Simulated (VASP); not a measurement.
# TaO2 in VASP: notebook

One slab, TaO2, is run at these levels: PBE+D3(BJ); tasks: single point.

Everything below comes from runs of VASP 6.6.1. Logs are shortened: lines on timing, memory, paths and dates and some standing lists are left out, and cuts for length are marked.

## (1) The structure

The cell holds a slab with vacuum, 3 atoms: a = 2.966 Å, b = 2.966 Å, c = 32.000 Å, α = 90.00°, β = 90.00°, γ = 120.00°.

The cell was built by a generator and needn't be a form met in nature.

## (2) Single point, PBE+D3(BJ)

Input file INCAR:

```
  ALGO = Fast
  DIPOL = 0.5 0.5 0.500
  EDIFF = 1E-6
  ENCUT = 520
  GGA = PE
  IDIPOL = 3
  ISIF = 2
  ISMEAR = 0
  IVDW = 12
  LASPH = True
  LCHARG = False
  LDIPOL = True
  LREAL = False
  LWAVE = False
  NBANDS = 18
  NELM = 100
  PREC = Accurate
  SIGMA = 0.1
```

Input file KPOINTS:

```
k-points
0
Gamma
  18 18 1
```

Input file POSCAR:

```
TaO2
1.0
    2.9662890263      0.0000000000      0.0000000000
   -1.4831445132      2.5688816518      0.0000000000
    0.0000000000      0.0000000000     32.0000000000
Ta O
1 2
Direct
    0.0000000000      0.0000000000      0.5000000000
    0.3333333333      0.6666666667      0.5369714677
    0.3333333333      0.6666666667      0.4630285323
```

Potentials or basis: VASP PAW PBE potentials, release 64 (Ta_pv, O).

Run with:

```bash
cat potpaw_PBE.64/Ta_pv/POTCAR potpaw_PBE.64/O/POTCAR > POTCAR
mpirun -np 1 vasp_std > vasp.out
```

OUTCAR:

```text
EDIFF = 1E-6
   ENCUT = 520
   GGA = PE
   ISIF = 2
   ISMEAR = 0
   IVDW = 12
   LASPH = True
   LREAL = False
   NELM = 100
   PREC = Accurate
 IVDW          = 12

 ion  position               nearest neighbor table
   1  0.000  0.000  0.500-   2 2.08   3 2.08   2 2.08   3 2.08   2 2.08   3 2.08
   2  0.333  0.667  0.537-   1 2.08   1 2.08   1 2.08
   3  0.333  0.667  0.463-   1 2.08   1 2.08   1 2.08

  LATTYP: Found a hexagonal cell.
 ALAT       =     2.9662890263
 C/A-ratio  =    10.7878900931

  Lattice vectors:

 A1 = (   2.9662890263,   0.0000000000,   0.0000000000)
 A2 = (  -1.4831445132,   2.5688816518,   0.0000000000)
 A3 = (   0.0000000000,   0.0000000000,  32.0000000000)

Analysis of symmetry for initial positions (statically):
=====================================================================
 Subroutine PRICEL returns:
 Original cell was already a primitive cell.

 Routine SETGRP: Setting up the symmetry group for a
 hexagonal supercell.

 Subroutine GETGRP returns: Found 12 space group operations
 (whereof 12 operations were pure point group operations)
 out of a pool of 24 trial point group operations.

The static configuration has the point symmetry D_3h.

Analysis of symmetry for dynamics (positions and initial velocities):
=====================================================================
 Subroutine PRICEL returns:
 Original cell was already a primitive cell.

 Routine SETGRP: Setting up the symmetry group for a
 hexagonal supercell.

 Subroutine GETGRP returns: Found 12 space group operations
 (whereof 12 operations were pure point group operations)
 out of a pool of 24 trial point group operations.

The dynamic configuration has the point symmetry D_3h.

 Subroutine INISYM returns: Found 12 space group operations
 (whereof 12 operations are pure point group operations),
 and found     1 'primitive' translations

----------------------------------------------------------------------------------------

                                     Primitive cell

  volume of cell :     243.8415

  direct lattice vectors                    reciprocal lattice vectors
     2.966289026  0.000000000  0.000000000     0.337121565  0.194637227  0.000000000
    -1.483144513  2.568881652  0.000000000     0.000000000  0.389274453  0.000000000
     0.000000000  0.000000000 32.000000000     0.000000000  0.000000000  0.031250000

  length of vectors
     2.966289026  2.966289026 32.000000000     0.389274453  0.389274453  0.031250000

  position of ions in fractional coordinates (direct lattice)
     0.000000000  0.000000000  0.500000000
     0.333333333  0.666666667  0.536971468
     0.333333333  0.666666667  0.463028532

  ion indices of the primitive-cell ions
   primitive index   ion index
                 1           1
                 2           2
                 3           3

----------------------------------------------------------------------------------------

 KPOINTS: k-points

Automatic generation of k-mesh.
 Grid dimensions read from file:
 generate k-points for:   18   18    1

 Generating k-lattice:

  Cartesian coordinates                     Fractional coordinates (reciprocal lattice)
     0.018728976  0.010813179  0.000000000     0.055555556 -0.000000000  0.000000000
     0.000000000  0.021626359  0.000000000     0.000000000  0.055555556  0.000000000
     0.000000000  0.000000000  0.031250000     0.000000000  0.000000000  1.000000000

  Length of vectors
     0.021626359  0.021626359  0.031250000

  Shift w.r.t. Gamma in fractional coordinates (k-lattice)
     0.000000000  0.000000000  0.000000000

 Subroutine IBZKPT returns following result:
 ===========================================

 Found     37 irreducible k-points:

 Following reciprocal coordinates:
            Coordinates               Weight
  0.000000  0.000000  0.000000      1.000000
  0.055556 -0.000000  0.000000      6.000000
  0.111111 -0.000000  0.000000      6.000000
  0.166667  0.000000  0.000000      6.000000
  0.222222  0.000000  0.000000      6.000000
  0.277778  0.000000  0.000000      6.000000
[... 16 lines left out ...]
  0.333333  0.111111  0.000000     12.000000
  0.388889  0.111111  0.000000     12.000000
 [... further k-points ...]
   k-points           NKPTS =     37   k-points in BZ     NKDIM =     37   number of bands    NBANDS=     18
   number of dos      NEDOS =    301   number of ions     NIONS =      3
   total plane-waves  NPLWV = 138240
   dimension x,y,z NGX =    24 NGY =   24 NGZ =  240
   dimension x,y,z NGXF=    48 NGYF=   48 NGZF=  480
   ions per type =               1   2
   NGX,Y,Z   is equivalent  to a cutoff of  13.45, 13.45, 12.47 a.u.
   NGXF,Y,Z  is equivalent  to a cutoff of  26.90, 26.90, 24.94 a.u.
 SYSTEM =  unknown system
   PREC   = accura    normal or accurate (medium, high low for compatibility)
   ISTART =      0    job   : 0-new  1-cont  2-samecut
   ICHARG =      2    charge: 1-file 2-atom 10-const
   ISPIN  =      1    spin polarized calculation?
   LNONCOLLINEAR =      F non collinear calculations
   LSORBIT =      F    spin-orbit coupling
   LASPH  =      T    aspherical Exc in radial PAW
   ENCUT  =  520.0 eV  38.22 Ry    6.18 a.u.   5.52  5.52 59.50*2*pi/ulx,y,z
   NELM   =    100;   NELMIN=  2; NELMDL= -5     # of ELM steps
   EDIFF  = 0.1E-05   stopping-criterion for ELM
   LREAL  =      F    real-space projection
   EDIFFG = 0.1E-04   stopping-criterion for IOM
   NSW    =      0    number of steps for IOM
   IBRION =     -1    ionic relax: 0-MD 1-quasi-New 2-CG
   NFREE  =      0    steps in history (QN), initial steepest desc. (CG)
   ISIF   =      2    stress and relaxation
   ISYM   =      2    0-nonsym 1-usesym 2-fastsym
   POTIM  = 0.5000    time-step for ionic-motion
   TEBEG  =    0.0;   TEEND  =   0.0 temperature during run
   PSTRESS=    0.0 pullay stress
   NELECT =      23.0000    total number of electrons
   NUPDOWN=      -1.0000    fix difference up-down
   EMIN   =  10.00;   EMAX   =-10.00  energy-range for DOS
   EFERMI =   0.00;   METHOD = LEGACY
   ISMEAR =     0;   SIGMA  =   0.10  broadening in eV -4-tet -1-fermi 0-gaus
   EFERMI_NEDOS =   21; number of points for ismear=-14 and -15
   IALGO  =     68    algorithm
   IMIX   =      4    mixing-type and parameters
     AMIX     =   0.40;   BMIX     =  1.00
     AMIX_MAG =   1.60;   BMIX_MAG =  1.00
  volume/ion in A,a.u.               =      81.28       548.51
  Fermi-wavevector in a.u.,A,eV,Ry     =   0.745215  1.408252  7.555933  0.555345
  Thomas-Fermi vector in A             =   1.840750
   LORBIT       =      0    0 simple, 1 ext, 2 COOP (PROOUT), +10 PAW based schemes
   GGA     = PE    functional components
   LHFCALC =     F    Hartree Fock is set to
   AEXX    =    0.0000 exact exchange contribution
   IVDW    =    12    specifies the selected vdW correction
   LEPSILON=     F    determine dielectric tensor
   LRPA    =     F    only Hartree local field effects (RPA)
 non-spin polarized calculation
 RMM-DIIS sequential band-by-band and
 Gauss-broadening in eV      SIGMA  =   0.10
  energy-cutoff  :      520.00
  volume of cell :      243.84
 maximum number of plane-waves:      6695
 NGX is ok and might be reduce to    24
   NGX = 11   NGY = 11   NGZ =119

 dipolmoment           0.000000      0.000000      0.000000 electrons x Angstroem

 number of electron      23.0000001 magnetization

 dipolmoment           0.000000      0.000000     -0.000000 electrons x Angstroem

 Free energy of the ion-electron system (eV)
  ---------------------------------------------------
  ext. energy  EPLUGINS =         0.00000000
  ---------------------------------------------------
  free energy    TOTEN  =       -28.63674871 eV

  energy without entropy =      -28.61902404  energy(sigma->0) =      -28.62788638

 E-fermi :  -5.2709     XC(G=0):  -1.9800

 val. band max:       -5.2832208855   @ k =   0.3333   0.0000   0.0000
 cond. band min:      -5.2647194269   @ k =   0.3889  -0.0000   0.0000
 fundamental gap:      0.0185014586
 Fermi energy:        -5.2709112381

 k-point     1 :       0.0000    0.0000    0.0000
  band No.  band energies     occupation
      1     -40.4869      2.00000
      2     -39.8938      2.00000
      3     -39.8938      2.00000
      4     -25.1419      2.00000
      5     -23.0453      2.00000
      6     -11.9615      2.00000
[... 10 lines left out ...]
     17       1.1298      0.00000
     18       1.3235      0.00000

 k-point     2 :       0.0556   -0.0000    0.0000
  band No.  band energies     occupation
      1     -40.4798      2.00000
      2     -39.9279      2.00000
      3     -39.9005      2.00000
      4     -25.0963      2.00000
      5     -23.0621      2.00000
      6     -11.8989      2.00000
[... 10 lines left out ...]
     17      -0.6076      0.00000
     18       1.2420      0.00000

 k-point     3 :       0.1111   -0.0000    0.0000
  band No.  band energies     occupation
      1     -40.4595      2.00000
      2     -40.0247      2.00000
      3     -39.9198      2.00000
      4     -24.9670      2.00000
      5     -23.1104      2.00000
      6     -11.7266      2.00000
[... 10 lines left out ...]
     17      -0.3681      0.00000
     18       1.5639      0.00000

 k-point     4 :       0.1667    0.0000    0.0000
  band No.  band energies     occupation
      1     -40.4282      2.00000
      2     -40.1698      2.00000
      3     -39.9491      2.00000
      4     -24.7745      2.00000
      5     -23.1845      2.00000
      6     -11.5295      2.00000
[... 375 lines left out ...]
      4     -24.0447      2.00000
      5     -23.4847      2.00000
      6     -11.7401      2.00000
[... 10 lines left out ...]
     17       3.0442      0.00000
     18       3.8137      0.00000

 k-point    23 :       0.3333    0.1111    0.0000
  band No.  band energies     occupation
      1     -40.7917      2.00000
      2     -40.2675      2.00000
      3     -40.1565      2.00000
      4     -23.8909      2.00000
      5     -23.5534      2.00000
      6     -11.7797      2.00000
[... 10 lines left out ...]
     17       4.1226      0.00000
     18       4.6042      0.00000

 k-point    24 :       0.3889    0.1111    0.0000
  band No.  band energies     occupation
      1     -40.8635      2.00000
      2     -40.2475      2.00000
      3     -40.1810      2.00000
      4     -23.7935      2.00000
      5     -23.5983      2.00000
      6     -11.7724      2.00000
[... 10 lines left out ...]
     17       5.2039      0.00000
     18       5.4434      0.00000

 [... further k-points ...]

------------------------ aborting loop because EDIFF is reached ----------------------------------------

 vacuum level on the upper side and lower side of the slab       (xc-potential included)        -0.007        -0.007

 Edisp (eV)   -0.42474

 E8    (eV) :    -0.1923

  FORCE on cell =-STRESS in cart. coord.  units (eV):
  Direction    XX          YY          ZZ          XY          YZ          ZX
  --------------------------------------------------------------------------------------
  -------------------------------------------------------------------------------------
  Total       0.23657     0.23657     0.15297    -0.00000     0.00000     0.00000
  in kB       1.55443     1.55443     1.00510    -0.00000     0.00000     0.00000
  external pressure =        1.37 kB  Pullay stress =        0.00 kB

 VOLUME and BASIS-vectors are now :
 -----------------------------------------------------------------------------
  energy-cutoff  :      520.00
  volume of cell :      243.84
      direct lattice vectors                 reciprocal lattice vectors
     2.966289026  0.000000000  0.000000000     0.337121565  0.194637227  0.000000000
    -1.483144513  2.568881652  0.000000000     0.000000000  0.389274453  0.000000000
     0.000000000  0.000000000 32.000000000     0.000000000  0.000000000  0.031250000

 POSITION                                       TOTAL-FORCE (eV/Angst)
 -----------------------------------------------------------------------------------
      0.00000      0.00000     16.00000        -0.000000      0.000000     -0.000000
     -0.00000      1.71259     17.18309         0.000000      0.000000      0.086688
     -0.00000      1.71259     14.81691         0.000000      0.000000     -0.086688
 -----------------------------------------------------------------------------------
    total drift:                                0.000000     -0.000000     -0.000000

  FREE ENERGIE OF THE ION-ELECTRON SYSTEM (eV)
  ---------------------------------------------------
  free  energy   TOTEN  =       -29.0614837238 eV

  energy  without entropy=      -29.0437590561  energy(sigma->0) =      -29.05262139

 vacuum level on the upper side and lower side of the slab         1.560         1.560
```

Wall time 4.1 min (1 thread of Intel Xeon Platinum 8259CL at 2.50GHz (Skylake/Cascade Lake), shared host); peak memory 0.46 GiB.

Results:

```yaml
Free_energy: -29.0615 eV
Largest_force: 0.087 eV/Å
Band_gap_on_the_k_mesh: none (metal or under the smearing width)
Dispersion_energy_per_atom: -0.142 eV
```

Forces in eV/Å, atoms in the order of the input:
```
Ta   0.000  0.000  0.000
O    0.000  0.000  0.087
O    0.000  0.000 -0.087
```

Caveat: an odd number of electrons without spin polarisation forces a metal; a magnetic or distorted state may lie lower. Spin-orbit coupling is left out, which matters for the levels of Ta.

## (3) Single point, PBE+D3(BJ)

Input file INCAR:

```
SYSTEM = TaO2
ALGO = Fast
DIPOL = 0.5 0.5 0.500
EDIFF = 1E-6
ENCUT = 520
GGA = PE
IDIPOL = 3
ISIF = 2
ISMEAR = 0
IVDW = 12
LASPH = .TRUE.
LCHARG = .FALSE.
LDIPOL = .TRUE.
LREAL = .FALSE.
LWAVE = .FALSE.
NBANDS = 18
NELM = 100
PREC = Accurate
SIGMA = 0.1
```

Input file KPOINTS:

```
k-points
0
G
  18 18 1
  0 0 0
```

Input file POSCAR:

```
TaO2
1.0
    2.9658439038      0.0000000000      0.0000000000
   -1.4829219519      2.5684961644      0.0000000000
    0.0000000000      0.0000000000     32.0000000000
Ta O
1 2
Direct
    0.0000000000      0.0000000000      0.5000000000
    0.3333333333      0.6666666667      0.5369894754
    0.3333333333      0.6666666667      0.4630105246
```

Potentials or basis: VASP PAW PBE potentials, release 64 (Ta_pv, O).

Run with:

```bash
cat potpaw_PBE.64/Ta_pv/POTCAR potpaw_PBE.64/O/POTCAR > POTCAR
mpirun -np 1 vasp_std > vasp.out
```

Run time: 3.7 min. Hardware: 1 thread of Intel Xeon Platinum 8259CL at 2.50GHz (Skylake/Cascade Lake), shared host; peak memory 0.46 GiB.

Results (log left out):

```
Free energy                : -29.0615 eV
Largest force              : 0.074 eV/Å
Band gap on the k mesh     : none (metal or under the smearing width)
Dispersion energy per atom : -0.142 eV
```

Forces in eV/Å, atoms in the order of the input:
```
Ta   0.000  0.000  0.000
O    0.000  0.000  0.074
O    0.000  0.000 -0.074
```

Levels at points of the mesh, in eV from the Fermi level:
| k point | band 8 | band 9 | band 10 | band 11 | band 12 | band 13 | band 14 | band 15 |
| --- | --- | --- | --- | --- | --- | --- | --- | --- |
| (0.00, 0.00, 0.00) | -4.96 | -3.59 | -3.59 | -2.24 | 1.84 | 3.48 | 3.84 | 3.84 |
| (0.50, 0.00, 0.00) | -4.92 | -4.84 | -3.26 | -2.16 | 0.21 | 4.46 | 5.06 | 5.37 |

Caveat: an odd number of electrons without spin polarisation forces a metal; a magnetic or distorted state may lie lower. Spin-orbit coupling is left out, which matters for the levels of Ta.

## (4) Single point, PBE+D3(BJ)

Input file INCAR:

```
SYSTEM = TaO2
ALGO = Normal
DIPOL = 0.5 0.5 0.500
EDIFF = 1E-6
ENCUT = 520
GGA = PE
IDIPOL = 3
ISIF = 2
ISMEAR = 0
IVDW = 12
LASPH = .True.
LCHARG = .False.
LDIPOL = .True.
LREAL = .False.
LWAVE = .False.
NBANDS = 18
NELM = 100
PREC = Accurate
SIGMA = 0.1
```

Input file KPOINTS:

```
k-points
0
Gamma
  9 9 1
  0 0 0
```

POSCAR is that of step 3.

Run with:

```bash
cat potpaw_PBE.64/Ta_pv/POTCAR potpaw_PBE.64/O/POTCAR > POTCAR
mpirun -np 1 vasp_std > vasp.out
```

Wall time 67 s (1 thread of Intel Xeon Platinum 8259CL at 2.50GHz (Skylake/Cascade Lake), shared host); peak memory 0.39 GiB.

It converged, with:

| Quantity | Value |
| --- | --- |
| Free energy | -29.0579 eV |
| Largest force | 0.087 eV/Å |
| Band gap on the k mesh | none (metal or under the smearing width) |
| Dispersion energy per atom | -0.142 eV |

Forces in eV/Å, atoms in the order of the input:
```
Ta   0.000  0.000  0.000
O    0.000  0.000  0.087
O    0.000  0.000 -0.087
```

Levels at points of the mesh, in eV from the Fermi level:
```
           k point  band 9  band 10  band 11  band 12  band 13  band 14
(0.00, 0.00, 0.00)   -3.60    -3.60    -2.25     1.83     3.48     3.84
```

Caveat: an odd number of electrons without spin polarisation forces a metal; a magnetic or distorted state may lie lower. Spin-orbit coupling is left out, which matters for the levels of Ta.

## (5) Single point, PBE+D3(BJ)

This run uses another cell than the first one, of 84.38 Å³/atom, 1.038 times its volume.

Input file INCAR:

```
SYSTEM = TaO2
  ALGO = Fast
  DIPOL = 0.5 0.5 0.500
  EDIFF = 1E-6
  ENCUT = 520
  GGA = PE
  IDIPOL = 3
  ISIF = 2
  ISMEAR = 0
  IVDW = 12
  LASPH = .TRUE.
  LCHARG = .FALSE.
  LDIPOL = .TRUE.
  LREAL = .FALSE.
  LWAVE = .FALSE.
  NBANDS = 18
  NELM = 100
  PREC = Accurate
  SIGMA = 0.1
```

Input file KPOINTS:

```
k-points
0
G
  9 9 1
  0 0 0
```

Input file POSCAR:

```
TaO2
1.0
    3.0222872000      0.0000000000      0.0000000000
   -1.5111436000      2.6173774927      0.0000000000
    0.0000000000      0.0000000000     32.0000000000
Ta O
1 2
Direct
    0.0000000000      0.0000000000      0.5000000000
    0.3333333333      0.6666666667      0.5443342045
    0.3333333333      0.6666666667      0.4556657955
```

Run with:

```bash
cat potpaw_PBE.64/Ta_pv/POTCAR potpaw_PBE.64/O/POTCAR > POTCAR
mpirun -np 1 vasp_std > vasp.out
```

It took 97 s on 1 thread of Intel Xeon Platinum 8259CL at 2.50GHz (Skylake/Cascade Lake), shared host; peak memory 0.38 GiB.

It converged, with:

```
Free energy                : -27.7850 eV
Largest force              : 4.465 eV/Å
Band gap on the k mesh     : none (metal or under the smearing width)
Dispersion energy per atom : -0.132 eV
```

Forces on the atoms (eV/Å):
```
Ta   0.000  0.000  0.000
O    0.000  0.000 -4.465
O    0.000  0.000  4.465
```

Levels at points of the mesh, in eV from the Fermi level:
| k point | band 7 | band 8 | band 9 | band 10 | band 11 | band 12 | band 13 | band 14 | band 15 | band 16 |
| --- | --- | --- | --- | --- | --- | --- | --- | --- | --- | --- |
| (0.00, 0.00, 0.00) | -2.93 | -2.93 | -2.02 | -2.02 | -1.85 | 1.02 | 2.66 | 2.66 | 3.50 | 4.28 |

Caveat: an odd number of electrons without spin polarisation forces a metal; a magnetic or distorted state may lie lower. Spin-orbit coupling is left out, which matters for the levels of Ta.

## (6) The runs side by side

| cell | k mesh | gap on the mesh (eV) | largest force (eV/Å) |
| --- | --- | --- | --- |
| P-6m2, 81.28 Å³/atom | 18 × 18 × 1 | none | 0.09 |
| P-6m2, 81.26 Å³/atom | 18 × 18 × 1 | none | 0.07 |
| P-6m2, 81.26 Å³/atom | 9 × 9 × 1 | none | 0.09 |
| P-6m2, 84.38 Å³/atom | 9 × 9 × 1 | none | 4.47 |

Alike in all rows: task single point; level PBE+D3(BJ); potentials or basis VASP PAW PBE potentials, release 64 (Ta_pv, O); no spin polarisation; cutoff (eV) 520; smearing gaussian 0.1 eV.

Every run on the cell as given and a fine mesh finds a metal.

Caveats: an odd number of electrons without spin polarisation forces a metal; a magnetic or distorted state may lie lower.

Total energies depend on the potentials used, so only differences within one code and one set of settings carry meaning.
